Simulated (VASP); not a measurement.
```
Ag2O
1.0
    4.83999     0.00000     0.00000
    0.00000     4.83999     0.00000
    0.00000     0.00000     4.83999
Ag O
4 2
Direct
  0.75000   0.25000   0.75000
  0.25000   0.75000   0.75000
  0.75000   0.75000   0.25000
  0.25000   0.25000   0.25000
  0.00000   0.00000   0.00000
  0.50000   0.50000   0.50000
```

These are PBE GGA with D3 dispersion (zero damping), VASP's PBE PAW potentials (set 64) (plane waves; VASP) values and carry that method's errors. Numerical set-up: 520 eV cut-off, 7×7×7 Γ-centred mesh, first-order Methfessel-Paxton smearing of 0.10 eV, potentials Ag O.

Q: Give the stress tensor in GPa (positive for a compressed cell).

A: 
```
-1.98   0.00   0.00
 0.00  -1.98   0.00
 0.00   0.00  -1.98
```
The pressure is its mean diagonal, -1.98 GPa.

The compound is Ag2O in the cuprite structure. This cell is one point of a volume scan, at 1.03 of the reference volume.
